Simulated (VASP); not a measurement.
# Bismuthene and its bilayer

Aim: relax bismuthene, place its levels against the vacuum, then find how two sheets stack and bind.

Program: VASP 6.6.1. Level of theory: PBE with D3(BJ); plane waves and PAW (Bi), in the first sound run; inputs show where later runs differ. Results are calculated unless marked as measured.

### 1. Starting point

The cell holds 2 atoms: 2 Bi. Its edges and angles: a = 4.340 Å, b = 4.340 Å, c = 22.000 Å, α = 90.0°, β = 90.0°, γ = 120.0°. Vacuum lies along c.

As a file:

```
Bi
1.0
     4.34000    0.00000    0.00000
    -2.17000    3.75855    0.00000
     0.00000    0.00000   22.00000
Bi
2
Cartesian
  0.0000 2.5057 10.1350
  2.1700 1.2529 11.8650
```

### 2. Relaxing the monolayer

The sheet's cell relaxes in its plane with the atoms, while the vacuum is kept.

INCAR

```
SYSTEM = Bi
PREC = Normal
ENCUT = 350
EDIFF = 1E-06
NELM = 120
ISMEAR = 0
SIGMA = 0.03
LREAL = .FALSE.
ALGO = Normal
GGA = PE
IVDW = 12
NBANDS = 11
LORBIT = 11
LWAVE = .FALSE.
LCHARG = .FALSE.
KPAR = 4
IBRION = 2
NSW = 50
ISIF = 3
EDIFFG = -0.015
POTIM = 0.4
IDIPOL = 3
LDIPOL = .TRUE.
DIPOL = 0.5 0.5 0.5
LATTICE_CONSTRAINTS = .TRUE. .TRUE. .FALSE.
```

POSCAR

```
Bi
1.0
    4.3400000000      0.0000000000      0.0000000000
   -2.1700000000      3.7585502524      0.0000000000
    0.0000000000      0.0000000000     22.0000000000
Bi
2
Direct
    0.3333333333      0.6666666667      0.4606818182
    0.6666666667      0.3333333333      0.5393181818
```

KPOINTS

```
Automatic mesh
0
Gamma
9 9 1
0 0 0
```

The projector-augmented-wave data sets are Bi (PBE family, release 64).

Started as:

```bash
$ mpirun -np 4 vasp_std
```

Output:

```text
[banner, memory and clock lines left out]
running    4 mpi-ranks, on    1 nodes
 distrk:  each k-point on    1 cores,    4 groups
 distr:  one band on    1 cores,    1 groups

 POSCAR found type information on POSCAR Bi
 POSCAR found :  1 types and       2 ions
 LDA part: xc-table for (Slater+PW92), standard interpolation
 POSCAR, INCAR and KPOINTS ok, starting setup
 FFT: planning ... GRIDC
 FFT: planning ... GRID_SOFT
 FFT: planning ... GRID
 WAVECAR not read
 entering main loop
       N       E                     dE             d eps       ncg     rms          rms(c)
DAV:   1     0.517620336307E+02    0.51762E+02   -0.21557E+03   264   0.410E+02
DAV:   2    -0.172997515007E+01   -0.53492E+02   -0.51727E+02   423   0.769E+01
DAV:   3    -0.741049730128E+01   -0.56805E+01   -0.56616E+01   353   0.346E+01
DAV:   4    -0.758751264524E+01   -0.17702E+00   -0.17699E+00   346   0.671E+00
DAV:   5    -0.759498869292E+01   -0.74760E-02   -0.74760E-02   373   0.143E+00    0.257E+00
DAV:   6    -0.755421926654E+01    0.40769E-01   -0.19976E-02   297   0.756E-01    0.149E+00
DAV:   7    -0.752429963504E+01    0.29920E-01   -0.45838E-02   303   0.110E+00    0.150E-01
DAV:   8    -0.752255394580E+01    0.17457E-02   -0.38880E-03   391   0.290E-01    0.488E-02
DAV:   9    -0.752191241318E+01    0.64153E-03   -0.48691E-04   347   0.909E-02    0.299E-02
DAV:  10    -0.752192300885E+01   -0.10596E-04   -0.26523E-04   323   0.592E-02    0.154E-02
DAV:  11    -0.752215656948E+01   -0.23356E-03   -0.11834E-04   288   0.418E-02    0.122E-02
DAV:  12    -0.752256194408E+01   -0.40537E-03   -0.33857E-05   284   0.332E-02    0.459E-03
DAV:  13    -0.752271211532E+01   -0.15017E-03   -0.12452E-05   279   0.164E-02    0.606E-03
DAV:  14    -0.752280272285E+01   -0.90608E-04   -0.33375E-06   342   0.744E-03    0.163E-03
DAV:  15    -0.752282312145E+01   -0.20399E-04   -0.44934E-07   337   0.236E-03    0.485E-04
DAV:  16    -0.752283039817E+01   -0.72767E-05   -0.16548E-07   344   0.140E-03    0.565E-04
DAV:  17    -0.752283259602E+01   -0.21979E-05   -0.50807E-08   299   0.615E-04    0.103E-04
DAV:  18    -0.752283267065E+01   -0.74627E-07   -0.70994E-10   219   0.104E-04
   1 F= -.79608927E+01 E0= -.79608927E+01  d E =-.796089E+01
 curvature:   0.00 expect dE= 0.000E+00 dE for cont linesearch  0.000E+00
 trial: gam= 0.00000 g(F)=  0.384E-07 g(S)=  0.850E-02 ort = 0.000E+00 (trialstep = 0.100E+01)
 search vector abs. value=  0.850E-02
 bond charge predicted
       N       E                     dE             d eps       ncg     rms          rms(c)
DAV:   1    -0.752478619897E+01   -0.19536E-02   -0.21505E-01   285   0.199E+00    0.286E-01
DAV:   2    -0.752141362915E+01    0.33726E-02   -0.81512E-03   324   0.502E-01    0.182E-01
DAV:   3    -0.751915336953E+01    0.22603E-02   -0.45381E-03   294   0.272E-01    0.390E-02
DAV:   4    -0.751917467573E+01   -0.21306E-04   -0.31779E-04   381   0.856E-02    0.526E-02
DAV:   5    -0.751919785962E+01   -0.23184E-04   -0.16596E-05   307   0.191E-02    0.167E-02
DAV:   6    -0.751920403410E+01   -0.61745E-05   -0.93639E-06   343   0.137E-02    0.557E-03
DAV:   7    -0.751920547889E+01   -0.14448E-05   -0.93573E-07   337   0.569E-03    0.143E-03
DAV:   8    -0.751920621893E+01   -0.74004E-06   -0.14742E-07   281   0.188E-03
   2 F= -.79658913E+01 E0= -.79658913E+01  d E =-.499857E-02
[...]
3 F= -.79660208E+01 E0= -.79660208E+01  d E =-.512807E-02
[...]
4 F= -.79673882E+01 E0= -.79673882E+01  d E =-.136734E-02
[...]
5 F= -.79677503E+01 E0= -.79677503E+01  d E =-.172951E-02
 curvature:  -1.00 expect dE=-0.178E-03 dE for cont linesearch -0.128E-03
 ZBRENT: interpolating
 opt :   2.2983  next Energy=    -7.967924 (dE=-0.190E-02)
 bond charge predicted
       N       E                     dE             d eps       ncg     rms          rms(c)
DAV:   1    -0.751656772421E+01   -0.13000E-02   -0.12777E-02   281   0.524E-01    0.452E-02
DAV:   2    -0.751649551668E+01    0.72208E-04   -0.59252E-04   300   0.123E-01    0.256E-02
DAV:   3    -0.751644666036E+01    0.48856E-04   -0.61622E-05   328   0.364E-02    0.959E-03
DAV:   4    -0.751644242320E+01    0.42372E-05   -0.28463E-05   376   0.216E-02    0.807E-03
DAV:   5    -0.751644232494E+01    0.98266E-07   -0.39090E-07   212   0.395E-03
   6 F= -.79679485E+01 E0= -.79679485E+01  d E =-.192769E-02
 curvature:  -1.36 expect dE=-0.180E-05 dE for cont linesearch -0.102E-05
 trial: gam= 0.00000 g(F)=  0.121E-05 g(S)=  0.112E-06 ort =-0.392E-04 (trialstep = 0.129E+01)
 search vector abs. value=  0.133E-05
 reached required accuracy - stopping structural energy minimisation
```

Wall time 34 s (4 MPI ranks of AMD EPYC 7R43, shared host); peak memory 0.74 GiB; 2.2 min of CPU time.

The logs omit lines about the potential files and the build; timing stands in the text.

From OUTCAR (step 2):

```text
ion  position               nearest neighbor table
   1  0.333  0.667  0.461-   2 3.04   2 3.04   2 3.04
   2  0.667  0.333  0.539-   1 3.04   1 3.04   1 3.04

  LATTYP: Found a hexagonal cell.
 ALAT       =     4.3400000000
 C/A-ratio  =     5.0691244240

 Subroutine GETGRP returns: Found 12 space group operations
 (whereof 12 operations were pure point group operations)

The static configuration has the point symmetry D_3d.

 Found     12 irreducible k-points:

   k-points           NKPTS =     12   k-points in BZ     NKDIM =     12   number of bands    NBANDS=     11

   dimension x,y,z NGX =    20 NGY =   20 NGZ =  108
   dimension x,y,z NGXF=    40 NGYF=   40 NGZF=  216

   ENCUT  =  350.0 eV  25.72 Ry    5.07 a.u.   6.62  6.62 33.56*2*pi/ulx,y,z

   NELECT =      10.0000    total number of electrons

 k-points in reciprocal lattice and weights: Automatic mesh
   0.00000000  0.00000000  0.00000000       0.012
   0.11111111  0.00000000  0.00000000       0.074
   0.22222222  0.00000000  0.00000000       0.074
   0.33333333  0.00000000  0.00000000       0.074
   0.44444444  0.00000000  0.00000000       0.074
   0.11111111  0.11111111  0.00000000       0.074
   0.22222222  0.11111111  0.00000000       0.148
   0.33333333  0.11111111  0.00000000       0.148
   0.44444444  0.11111111  0.00000000       0.074
   0.22222222  0.22222222  0.00000000       0.074
   0.33333333  0.22222222  0.00000000       0.148
   0.33333333  0.33333333  0.00000000       0.025

 Edisp (eV)   -0.45248

 dipolmoment           0.000000      0.000000      0.000000 electrons x Angstroem

 average (electrostatic) potential at core
       1 -68.9692       2 -68.9692

 E-fermi :  -2.0071

 k-point     1 :       0.0000    0.0000    0.0000
  band No.  band energies     occupation
      1     -14.7117      2.00000
      2     -10.7185      2.00000
      3      -3.1660      2.00000
      4      -2.1418      2.00000
      5      -2.1418      2.00000
      6      -1.5831      0.00000
      7       0.3971      0.00000
      8       0.3971      0.00000
      9       1.4777      0.00000
     10       1.4924      0.00000
    ...

 k-point     2 :       0.1111    0.0000    0.0000
  band No.  band energies     occupation
      1     -14.5985      2.00000
      2     -10.7540      2.00000
      3      -3.3201      2.00000
      4      -3.1226      2.00000
      5      -2.4107      2.00000
      6      -0.7657      0.00000
      7       0.0402      0.00000
      8       0.6112      0.00000
      9       1.6407      0.00000
     10       1.6955      0.00000
    ...

 k-point     3 :       0.2222    0.0000    0.0000
  band No.  band energies     occupation
      1     -14.2699      2.00000
      2     -10.9074      2.00000
      3      -4.4953      2.00000
      4      -3.1318      2.00000
      5      -2.9257      2.00000
      6      -1.2371      0.00000
      7       0.5417      0.00000
      8       0.9057      0.00000
      9       1.9575      0.00000
     10       2.1293      0.00000
    ...

 Edisp (eV)   -0.45151

  Total      -0.00171    -0.00171    -0.01320     0.00000    -0.00000     0.00000
  in kB      -0.00785    -0.00785    -0.06071     0.00000    -0.00000     0.00000
  external pressure =       -0.03 kB  Pullay stress =        0.00 kB

  energy-cutoff  :      350.00
  volume of cell :      348.34
      direct lattice vectors                 reciprocal lattice vectors
     4.275856342  0.000000000  0.000000000     0.233871281  0.135025647  0.000000000
    -2.137928171  3.703000215  0.000000000     0.000000000  0.270051294  0.000000000
     0.000000000  0.000000000 22.000000000     0.000000000  0.000000000  0.045454545

 POSITION                                       TOTAL-FORCE (eV/Angst)
 -----------------------------------------------------------------------------------
     -0.00000      2.46867     10.12187        -0.000000      0.000000      0.003965
      2.13793      1.23433     11.87813         0.000000     -0.000000     -0.003965
 -----------------------------------------------------------------------------------
    total drift:                               -0.000000      0.000000      0.000000

  FREE ENERGIE OF THE ION-ELECTRON SYSTEM (eV)
  ---------------------------------------------------
  free  energy   TOTEN  =        -7.9679485018 eV

  energy  without entropy=       -7.9679485018  energy(sigma->0) =       -7.96794850

 reached required accuracy - stopping structural energy minimisation

 vacuum level on the upper side and lower side of the slab         1.867         1.867

 total charge
# of ion       s       p       d       tot
------------------------------------------
    1        1.735   1.950   0.058   3.743
    2        1.735   1.950   0.058   3.743
--------------------------------------------------
tot          3.469   3.900   0.116   7.486

[... 3 further parts left out ...]
```

CONTCAR:

```
Bi
   1.00000000000000
     4.2758563423754010    0.0000000000000000    0.0000000000000000
    -2.1379281711877005    3.7030002154065280    0.0000000000000000
     0.0000000000000000    0.0000000000000000   22.0000000000000000
  Bi
     2
Direct
     0.3333333332999970    0.6666666667000030    0.4600850261999945
     0.6666666667000030    0.3333333332999970    0.5399149738000055
```

The gap is read on the k-mesh alone, so it is an upper bound where the band edges lie off the mesh. The data set Bi keeps the semicore shell frozen, which is cheaper and a little less accurate. The run keeps the 12 symmetry operations of its start, so it cannot find a distortion of lower symmetry.

Step by step:

| step | energy less that of the first step (eV) | largest force (eV/Å) | pressure (GPa) | volume (Å³) |
| --- | --- | --- | --- | --- |
| 1 | 0.0000 | 0.0007 | -0.14 | 358.87 |
| 2 | -0.0050 | 0.1256 | 0.01 | 352.40 |
| 3 | -0.0051 | 0.1485 | 0.04 | 351.28 |
| 4 | -0.0065 | 0.0804 | 0.02 | 349.95 |
| 5 | -0.0069 | 0.0476 | -0.01 | 347.47 |
| 6 | -0.0071 | 0.0040 | 0.00 | 348.34 |

| cell as run | before | after | change |
| --- | --- | --- | --- |
| a (Å) | 4.340 | 4.276 | -1.5 % |
| b (Å) | 4.340 | 4.276 | -1.5 % |

The atoms that moved most (Å, along periodic axes as changes of fractional coordinates times the final cell, across vacuum about the mean position):

| atom | dx | dy | dz | length |
| --- | --- | --- | --- | --- |
| Bi1 | 0.000 | 0.000 | -0.013 | 0.013 |
| Bi2 | 0.000 | 0.000 | 0.013 | 0.013 |

The relaxed structure:

```xyz
2
Lattice="4.2759 0.0000 0.0000 -2.1379 3.7030 0.0000 0.0000 0.0000 22.0000" Properties=species:S:1:pos:R:3
Bi    0.0000    2.4687   10.1219
Bi    2.1379    1.2343   11.8781
```

This step gave:

```yaml
electronic_cycles: 46
electrons: 10
free_energy_toten: -7.968 eV
fermi_energy: -2.007 eV
metallic: no
dipole_moment: 0, 0, 0 e·Å
gap_on_the_k_mesh: 0.5587 eV
least_direct_gap_on_the_k_mesh: 0.5587 eV
```

The run ended after 6 ionic steps, 0.007 eV below its first step, once forces and stress met EDIFFG = -0.015.

### 3. A second relaxation

The plane waves were chosen for the start cell, so the relaxation is repeated from its end.

Changes to INCAR since step 2:

```diff
@@ -17,3 +17,3 @@
 IBRION = 2
-NSW = 50
+NSW = 30
 ISIF = 3
```

POSCAR

```
Bi
1.0
    4.2758563424      0.0000000000      0.0000000000
   -2.1379281712      3.7030002154      0.0000000000
    0.0000000000      0.0000000000     22.0000000000
Bi
2
Direct
    0.3333333333      0.6666666667      0.4600850262
    0.6666666667      0.3333333333      0.5399149738
```

KPOINTS is that of step 2.

Started as:

```bash
$ mpirun -np 4 vasp_std
```

Output:

```text
[... set-up lines as in an earlier step ...]
 entering main loop
       N       E                     dE             d eps       ncg     rms          rms(c)
DAV:   1     0.498778194435E+02    0.49878E+02   -0.21044E+03   264   0.409E+02
DAV:   2    -0.247157952678E+01   -0.52349E+02   -0.50344E+02   416   0.759E+01
DAV:   3    -0.746191805935E+01   -0.49903E+01   -0.49816E+01   356   0.327E+01
DAV:   4    -0.758948433804E+01   -0.12757E+00   -0.12754E+00   358   0.589E+00
DAV:   5    -0.759610591435E+01   -0.66216E-02   -0.66213E-02   330   0.121E+00    0.264E+00
DAV:   6    -0.755068798255E+01    0.45418E-01   -0.24795E-02   300   0.832E-01    0.152E+00
DAV:   7    -0.751815360316E+01    0.32534E-01   -0.50549E-02   303   0.114E+00    0.154E-01
DAV:   8    -0.751627139049E+01    0.18822E-02   -0.42355E-03   391   0.310E-01    0.731E-02
DAV:   9    -0.751548649639E+01    0.78489E-03   -0.54178E-04   317   0.993E-02    0.292E-02
DAV:  10    -0.751541603618E+01    0.70460E-04   -0.30366E-04   343   0.625E-02    0.185E-02
DAV:  11    -0.751565117670E+01   -0.23514E-03   -0.17479E-04   296   0.490E-02    0.135E-02
DAV:  12    -0.751612970661E+01   -0.47853E-03   -0.40582E-05   284   0.366E-02    0.470E-03
DAV:  13    -0.751627657906E+01   -0.14687E-03   -0.11287E-05   301   0.145E-02    0.572E-03
DAV:  14    -0.751637450078E+01   -0.97922E-04   -0.33009E-06   339   0.718E-03    0.166E-03
DAV:  15    -0.751639172526E+01   -0.17224E-04   -0.38730E-07   356   0.223E-03    0.517E-04
DAV:  16    -0.751640148506E+01   -0.97598E-05   -0.27384E-07   336   0.165E-03    0.520E-04
DAV:  17    -0.751640349264E+01   -0.20076E-05   -0.46763E-08   307   0.684E-04    0.591E-05
DAV:  18    -0.751640362356E+01   -0.13092E-06   -0.23162E-09   221   0.191E-04
   1 F= -.79679098E+01 E0= -.79679098E+01  d E =-.796791E+01
 curvature:   0.00 expect dE= 0.000E+00 dE for cont linesearch  0.000E+00
 trial: gam= 0.00000 g(F)=  0.113E-05 g(S)=  0.857E-06 ort = 0.000E+00 (trialstep = 0.100E+01)
 search vector abs. value=  0.199E-05
 reached required accuracy - stopping structural energy minimisation
```

It took 11 s on 4 MPI ranks; peak memory 0.71 GiB.

OUTCAR, selected parts (step 3):

```text
  LATTYP: Found a hexagonal cell.
 ALAT       =     4.2758563424
 C/A-ratio  =     5.1451681811

The static configuration has the point symmetry D_3d.

 Found     12 irreducible k-points:

   ENCUT  =  350.0 eV  25.72 Ry    5.07 a.u.   6.52  6.52 33.56*2*pi/ulx,y,z

   NELECT =      10.0000    total number of electrons

 E-fermi :  -2.0031

 k-point     1 :       0.0000    0.0000    0.0000
  band No.  band energies     occupation
      1     -14.7115      2.00000
      2     -10.7180      2.00000
      3      -3.1656      2.00000
      4      -2.1419      2.00000
      5      -2.1419      2.00000
      6      -1.5827      0.00000
      7       0.3970      0.00000
      8       0.3970      0.00000
      9       1.5010      0.00000
     10       1.5166      0.00000
    ...

 k-point     2 :       0.1111    0.0000    0.0000
  band No.  band energies     occupation
      1     -14.5983      2.00000
      2     -10.7535      2.00000
      3      -3.3201      2.00000
      4      -3.1223      2.00000
      5      -2.4108      2.00000
      6      -0.7654      0.00000
      7       0.0406      0.00000
      8       0.6111      0.00000
      9       1.6643      0.00000
     10       1.7208      0.00000
    ...

 Edisp (eV)   -0.45151

  Total      -0.00471    -0.00471    -0.01099     0.00000    -0.00000     0.00000
  in kB      -0.02167    -0.02167    -0.05054     0.00000    -0.00000     0.00000
  external pressure =       -0.03 kB  Pullay stress =        0.00 kB

 POSITION                                       TOTAL-FORCE (eV/Angst)
 -----------------------------------------------------------------------------------
     -0.00000      2.46867     10.12187        -0.000000     -0.000000      0.003830
      2.13793      1.23433     11.87813         0.000000      0.000000     -0.003830
 -----------------------------------------------------------------------------------
    total drift:                                0.000000      0.000000     -0.000000

  FREE ENERGIE OF THE ION-ELECTRON SYSTEM (eV)
  ---------------------------------------------------
  free  energy   TOTEN  =        -7.9679098004 eV

  energy  without entropy=       -7.9679098004  energy(sigma->0) =       -7.96790980

 vacuum level on the upper side and lower side of the slab         1.847         1.847

 total charge
# of ion       s       p       d       tot
------------------------------------------
    1        1.735   1.950   0.058   3.743
    2        1.735   1.950   0.058   3.743
--------------------------------------------------
tot          3.470   3.900   0.116   7.486

[... 7 parts as in an earlier step ...]

[... 6 further parts left out ...]
```

CONTCAR:

```
Bi
   1.00000000000000
     4.2758563424000000    0.0000000000000000    0.0000000000000000
    -2.1379281712000000    3.7030002153999999    0.0000000000000000
     0.0000000000000000    0.0000000000000000   22.0000000000000000
  Bi
     2
Direct
     0.3333333332999970    0.6666666667000030    0.4600850261999980
     0.6666666667000030    0.3333333332999970    0.5399149738000020
```

Little changed from the start: no atom moved by 0.005 Å and no cell edge by 0.1 %.

This step gave:

* electronic cycles: 18
* Fermi energy: -2.003 eV
* gap on the k-mesh: 0.5592 eV
* least direct gap on the k-mesh: 0.5592 eV

The start already met the threshold, so nothing moved.

(Continued in part 2 of 5.)

[Lines on the potential files, build, host, timing and source positions are cut from VASP's logs without a mark.]

[Logs are printed without paths, hosts, clocks, repeated set-up lines and the standing remarks that a program may print on its own settings, such as how far it seeks lower states.]

[Hosts, paths, dates, database ids (printed as entryN), source tags and the programs' standing remarks are cut or masked in the printed files.]

[Runs that stopped without an error message from VASP are left out.]

[In band tables of VASP the shares of atoms and orbitals are scaled to a sum of 1 inside the atoms' spheres.]
